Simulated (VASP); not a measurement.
# NdS (Pm-3m) in VASP: a series of runs

Runs on NdS. Level: LDA+U. Tasks: single point.

All numbers are computed with VASP 6.6.1; they aren't measurements. Logs are shortened: lines on timing, memory, paths and dates and some standing lists are left out, and cuts for length are marked.

**1. The cell of the first run**

Symmetry: Pm-3m, No. 221, cubic system. Conventional cell: a = 3.395 Å, b = 3.395 Å, c = 3.395 Å, α = 90.00°, β = 90.00°, γ = 90.00°. Within 3.9 Å of Nd (site symmetry m-3m) lie 8 S at 2.94 Å and 6 Nd at 3.40 Å. Within 3.9 Å of S (site symmetry m-3m) lie 8 Nd at 2.94 Å and 6 S at 3.40 Å.

**2. Single point, LDA+U, collinear spin**

Contents of INCAR:

```
PREC = Accurate ; ENCUT = 600
EDIFF = 1E-6 ; ISMEAR = 0
SIGMA = 0.05 ; LREAL = False
LASPH = True ; NELM = 200
ALGO = Normal ; ISIF = 2
LWAVE = False ; LCHARG = False
ISPIN = 2 ; MAGMOM = 3.16 -0.06
LORBIT = 11 ; NUPDOWN = 2.7
LMAXMIX = 6 ; LDAU = True
LDAUTYPE = 2 ; LDAUL = 3 -1
LDAUU = 3 0 ; LDAUJ = 0 0
LDAUPRINT = 1 ; GGA = CA
NBANDS = 21 ; GGA_COMPAT = False
```

Contents of KPOINTS:

```
regular mesh
0
Gamma
  6 6 6
```

Contents of POSCAR:

```
NdS
1.0
    3.3950121400      0.0000000000      0.0000000000
    0.0000000000      3.3950121400      0.0000000000
    0.0000000000      0.0000000000      3.3950121400
Nd S
1 1
Direct
    0.0000000000      0.0000000000      0.0000000000
    0.5000000000      0.5000000000      0.5000000000
```

Potentials or basis: VASP PAW PBE potentials, release 64 (Nd, S).

The run is started by

```
$ cat potpaw_PBE.64/Nd/POTCAR potpaw_PBE.64/S/POTCAR > POTCAR
$ mpirun -np 1 vasp_std > vasp.out
```

OUTCAR:

```text
PREC = Accurate
   ENCUT = 600
   EDIFF = 1E-6
   ISMEAR = 0
   LREAL = False
   LASPH = True
   NELM = 200
   ISIF = 2
   ISPIN = 2
   LORBIT = 11
   NUPDOWN = 2.7
   GGA = CA

 ion  position               nearest neighbor table
   1  0.000  0.000  0.000-   2 2.94   2 2.94   2 2.94   2 2.94   2 2.94   2 2.94   2 2.94   2 2.94

   2  0.500  0.500  0.500-   1 2.94   1 2.94   1 2.94   1 2.94   1 2.94   1 2.94   1 2.94   1 2.94

  LATTYP: Found a simple cubic cell.
 ALAT       =     3.3950121400

  Lattice vectors:

 A1 = (   3.3950121400,   0.0000000000,   0.0000000000)
 A2 = (   0.0000000000,   3.3950121400,   0.0000000000)
 A3 = (   0.0000000000,   0.0000000000,   3.3950121400)

Analysis of symmetry for initial positions (statically):
=====================================================================
 Subroutine PRICEL returns:
 Original cell was already a primitive cell.

 Routine SETGRP: Setting up the symmetry group for a
 simple cubic supercell.

 Subroutine GETGRP returns: Found 48 space group operations
 (whereof 48 operations were pure point group operations)
 out of a pool of 48 trial point group operations.

The static configuration has the point symmetry O_h .

Analysis of symmetry for dynamics (positions and initial velocities):
=====================================================================
 Subroutine PRICEL returns:
 Original cell was already a primitive cell.

 Routine SETGRP: Setting up the symmetry group for a
 simple cubic supercell.

 Subroutine GETGRP returns: Found 48 space group operations
 (whereof 48 operations were pure point group operations)
 out of a pool of 48 trial point group operations.

The dynamic configuration has the point symmetry O_h .

Analysis of structural, dynamic, and magnetic symmetry:
=====================================================================
 Subroutine PRICEL returns:
 Original cell was already a primitive cell.

 Routine SETGRP: Setting up the symmetry group for a
 simple cubic supercell.

 Subroutine GETGRP returns: Found 48 space group operations
[... 177 lines left out ...]
  o =  0.2467  v =  0.0000 -1.0000  0.0000 -0.0000  0.0000 -0.0000  0.0000  0.0000  0.0000  0.0000  0.0000  0.0000  0.0000  0.0000      0.0000  0.0000  0.0000  0.0000  0.0000  0.0000  0.0000  0.0000  0.0000  0.0000  0.0000  0.0000  0.0000  0.0000
  o =  0.9549  v =  0.0000  0.0000 -0.0000 -0.9991 -0.0261  0.0000  0.0337  0.0000  0.0000  0.0000  0.0000  0.0000  0.0000  0.0000      0.0000  0.0000  0.0000  0.0000  0.0000  0.0000  0.0000  0.0000  0.0000  0.0000  0.0000  0.0000  0.0000  0.0000
  o =  0.9549  v = -0.7906  0.0000 -0.6124 -0.0000 -0.0000  0.0000 -0.0000  0.0000  0.0000  0.0000  0.0000  0.0000  0.0000  0.0000      0.0000  0.0000  0.0000  0.0000  0.0000  0.0000  0.0000  0.0000  0.0000  0.0000  0.0000  0.0000  0.0000  0.0000
  o =  0.9549  v =  0.0000  0.0000 -0.0000 -0.0426  0.6118 -0.0000 -0.7899  0.0000  0.0000  0.0000  0.0000  0.0000  0.0000  0.0000      0.0000  0.0000  0.0000  0.0000  0.0000  0.0000  0.0000  0.0000  0.0000  0.0000  0.0000  0.0000  0.0000  0.0000

 number of electron      19.9999996 magnetization       2.7000024

 Free energy of the ion-electron system (eV)
  ---------------------------------------------------
  ext. energy  EPLUGINS =         0.00000000
  ---------------------------------------------------
  free energy    TOTEN  =       -14.08673383 eV

  energy without entropy =      -14.08056436  energy(sigma->0) =      -14.08364909

 E-fermi :   8.7050     XC(G=0): -11.6916

 val. band max:        8.5840193971   @ k =   0.5000   0.5000   0.1667
 cond. band min:       7.7985930112   @ k =   0.3333   0.1667   0.0000
 fundamental gap:     -0.7854263859
 Fermi energy:         7.7938495929

 spin component 1

 k-point     1 :       0.0000    0.0000    0.0000
  band No.  band energies     occupation
      1     -29.5546      1.00000
      2     -10.3328      1.00000
      3     -10.3328      1.00000
      4     -10.3328      1.00000
      5      -6.2429      1.00000
      6       5.1794      1.00000
[... 469 lines left out ...]
     20      15.1423      0.00000
     21      15.1423      0.00000
 Fermi energy:         8.7050162836

 spin component 2

 k-point     1 :       0.0000    0.0000    0.0000
  band No.  band energies     occupation
      1     -28.3604      1.00000
      2      -9.4584      1.00000
      3      -9.4584      1.00000
      4      -9.4584      1.00000
      5      -6.2940      1.00000
      6       5.8547      1.00000
[... 469 lines left out ...]
     20      15.3688      0.00000
     21      15.3688      0.00000

------------------------ aborting loop because EDIFF is reached ----------------------------------------

  FORCE on cell =-STRESS in cart. coord.  units (eV):
  Direction    XX          YY          ZZ          XY          YZ          ZX
  --------------------------------------------------------------------------------------
  -------------------------------------------------------------------------------------
  Total        0.8524810      0.8524810      0.8524810      0.0000000     -0.0000000      0.0000000
  in kB       34.9036848     34.9036848     34.9036848      0.0000000     -0.0000000      0.0000000
  external PRESSURE =      34.9036848 kB  Pullay stress =       0.0000000 kB

 VOLUME and BASIS-vectors are now :
 -----------------------------------------------------------------------------
  energy-cutoff  :      600.00
  volume of cell :       39.13
      direct lattice vectors                 reciprocal lattice vectors
     3.395012140  0.000000000  0.000000000     0.294549757  0.000000000  0.000000000
     0.000000000  3.395012140  0.000000000     0.000000000  0.294549757  0.000000000
     0.000000000  0.000000000  3.395012140     0.000000000  0.000000000  0.294549757

 POSITION                                       TOTAL-FORCE (eV/Angst)
 -----------------------------------------------------------------------------------
      0.00000      0.00000      0.00000         0.000000      0.000000      0.000000
      1.69751      1.69751      1.69751         0.000000      0.000000      0.000000
 -----------------------------------------------------------------------------------
    total drift:                               -0.000000      0.000000      0.000000

  FREE ENERGIE OF THE ION-ELECTRON SYSTEM (eV)
  ---------------------------------------------------
  free  energy   TOTEN  =       -14.0867338279 eV

  energy  without entropy=      -14.0805643560  energy(sigma->0) =      -14.08364909

 total charge

# of ion       s       p       d       f       tot
--------------------------------------------------
    1        1.970   5.353   0.658   3.188  11.169
    2        1.310   2.429   0.000   0.000   3.739
--------------------------------------------------
tot          3.280   7.782   0.658   3.188  14.908

 magnetization (x)

# of ion       s       p       d       f       tot
--------------------------------------------------
    1       -0.011  -0.111  -0.150   3.063   2.791
    2       -0.003  -0.051   0.000   0.000  -0.054
--------------------------------------------------
tot         -0.014  -0.163  -0.150   3.063   2.737
```

Wall time 70 s (1 thread of Intel Xeon 8481C, shared host); peak memory 0.18 GiB.

Results:

```yaml
Free_energy: -14.0867 eV
Pressure: 3.5 GPa
Net_moment: 2.70 μB per cell
Site_moments: Nd +2.79; S -0.05 μB
Valence_electrons_inside_the_program's_atomic_spheres: Nd 11.17; S 3.74
```

Eigenvalues of the final occupation matrices:
```csv
site,spin,trace,eigenvalues
site 1 f,1,3.13,0.01 0.01 0.01 0.25 0.95 0.95 0.95
site 1 f,2,0.06,0.00 0.00 0.00 0.01 0.01 0.01 0.02
```

Caveat: the magnetic or orbital state may not be the lowest; the cell stands under pressure; the PAW data sets were made with another functional, which shifts forces and pressure a little; spin-orbit coupling is left out, which moves the levels of the heavy elements; the total moment is fixed, so each spin has its own Fermi level and the state may be an excited one.

**3. Single point, LDA+U, collinear spin, ferromagnetic start**

Contents of INCAR:

```
ALGO = Normal
EDIFF = 1E-6
ENCUT = 600
GGA = CA
GGA_COMPAT = F
ISIF = 2
ISMEAR = 0
ISPIN = 2
LASPH = T
LCHARG = F
LDAU = T
LDAUJ = 0 0
LDAUL = 3 -1
LDAUPRINT = 1
LDAUTYPE = 2
LDAUU = 3 0
LMAXMIX = 6
LORBIT = 11
LREAL = F
LWAVE = F
MAGMOM = 3 0
NBANDS = 21
NELM = 200
PREC = Accurate
SIGMA = 0.05
```

Contents of KPOINTS:

```
k-points
0
Gamma
  6 6 6
```

POSCAR is that of step 2.

Potentials or basis: VASP PAW PBE potentials, release 64 (Nd, S).

The run is started by

```
$ cat potpaw_PBE.64/Nd/POTCAR potpaw_PBE.64/S/POTCAR > POTCAR
$ mpirun -np 1 vasp_std > vasp.out
```

It took 87 s on 1 thread of Intel Xeon 8481C, shared host; peak memory 0.18 GiB.

It converged, with:

- Free energy: -14.3742 eV
- Pressure: 6.0 GPa
- Net moment: 3.73 μB per cell
- Site moments: Nd +3.35; S -0.05 μB
- Valence electrons inside the program's atomic spheres: Nd 11.32; S 3.75

Levels at points of the mesh, in eV from the Fermi level:
Spin up:
| k point | band 8 | band 9 | band 10 | band 11 | band 12 | band 13 | band 14 | band 15 | band 16 | band 17 |
| --- | --- | --- | --- | --- | --- | --- | --- | --- | --- | --- |
| (0.00, 0.00, 0.00) | -2.62 | -1.89 | -1.89 | -0.38 | -0.38 | -0.38 | -0.09 | 1.60 | 1.60 | 1.60 |
| (0.50, 0.00, 0.00) | -3.27 | -1.32 | -1.04 | -1.04 | -0.51 | -0.20 | 0.90 | 1.76 | 1.76 | 5.08 |
| (0.50, 0.50, 0.00) | -2.43 | -1.23 | -1.23 | -0.91 | -0.87 | 0.64 | 1.67 | 1.78 | 1.78 | 1.85 |
| (0.50, 0.50, 0.50) | -6.42 | -1.20 | -1.20 | -1.20 | -0.01 | 1.92 | 1.92 | 1.92 | 6.26 | 6.26 |
Spin down:
| k point | band 5 | band 6 | band 7 | band 8 | band 9 | band 10 | band 11 | band 12 |
| --- | --- | --- | --- | --- | --- | --- | --- | --- |
| (0.00, 0.00, 0.00) | -14.31 | -2.13 | -2.13 | -2.13 | -1.29 | -1.29 | 3.23 | 3.23 |
| (0.50, 0.00, 0.00) | -12.30 | -6.39 | -3.17 | -3.17 | 0.26 | 2.07 | 3.32 | 3.32 |
| (0.50, 0.50, 0.00) | -13.46 | -4.04 | -4.04 | -2.07 | -0.23 | 2.04 | 2.26 | 2.26 |
| (0.50, 0.50, 0.50) | -12.56 | -6.29 | -6.29 | -6.29 | 3.63 | 3.63 | 3.63 | 3.71 |

Eigenvalues of the final occupation matrices:
```
    site  spin  trace                         eigenvalues
site 1 f     1   3.34  0.01 0.01 0.01 0.52 0.94 0.94 0.94
site 1 f     2   0.03  0.00 0.00 0.00 0.00 0.00 0.00 0.01
```

Caveat: the magnetic or orbital state may not be the lowest; the cell stands under pressure; the PAW data sets were made with another functional, which shifts forces and pressure a little; spin-orbit coupling is left out, which moves the levels of the heavy elements.

**4. Single point, LDA+U, collinear spin**

Contents of INCAR:

```
ALGO = Normal ; EDIFF = 1E-6
ENCUT = 600 ; GGA = CA
GGA_COMPAT = F ; ISIF = 2
ISMEAR = 0 ; ISPIN = 2
LASPH = T ; LCHARG = T
LDAU = T ; LDAUJ = 0 0
LDAUL = 3 -1 ; LDAUPRINT = 1
LDAUTYPE = 2 ; LDAUU = 3 0
LELF = T ; LMAXMIX = 6
LORBIT = 11 ; LREAL = F
LVHAR = T ; LWAVE = F
MAGMOM = 3.55 -0.04 ; NBANDS = 21
NELM = 200 ; NUPDOWN = 3.3
PREC = Accurate ; SIGMA = 0.05
```

KPOINTS is that of step 3.

POSCAR is that of step 3.

The run is started by

```
$ cat potpaw_PBE.64/Nd/POTCAR potpaw_PBE.64/S/POTCAR > POTCAR
$ mpirun -np 1 vasp_std > vasp.out
```

Wall time 80 s (1 thread of Intel Xeon 8481C, shared host); peak memory 0.18 GiB.

It converged, with:

* Free energy: -14.2996 eV
* Pressure: 5.1 GPa
* Net moment: 3.30 μB per cell
* Site moments: Nd +3.13; S -0.05 μB
* Valence electrons inside the program's atomic spheres: Nd 11.27; S 3.75

Eigenvalues of the final occupation matrices:
```csv
site,spin,trace,eigenvalues
site 1 f,1,3.27,0.01 0.01 0.01 0.42 0.94 0.94 0.94
site 1 f,2,0.04,0.00 0.00 0.00 0.00 0.00 0.00 0.02
```

Caveat: the magnetic or orbital state may not be the lowest; the cell stands under pressure; the PAW data sets were made with another functional, which shifts forces and pressure a little; spin-orbit coupling is left out, which moves the levels of the heavy elements; the total moment is fixed, so each spin has its own Fermi level and the state may be an excited one.

**5. Overview**

```csv
spin,fixed moment (μB),pressure (GPa),moment (μB)
collinear,2.7,3.5,2.70
"collinear, ferromagnetic start",-,6.0,3.73
collinear,3.3,5.1,3.30
```

Alike in all rows: task single point; level LDA+U; potentials or basis VASP PAW PBE potentials, release 64 (Nd, S); Nd f U = 3.0 eV; cell as given; k mesh 6 × 6 × 6; cutoff (eV) 600; smearing gaussian 0.05 eV.

Caveats: the magnetic or orbital state may not be the lowest; the cell stands under pressure; the PAW data sets were made with another functional, which shifts forces and pressure a little; spin-orbit coupling is left out, which moves the levels of the heavy elements; the total moment is fixed, so each spin has its own Fermi level and the state may be an excited one (at least some runs).

Absolute energies hang on the potentials; compare differences alone.
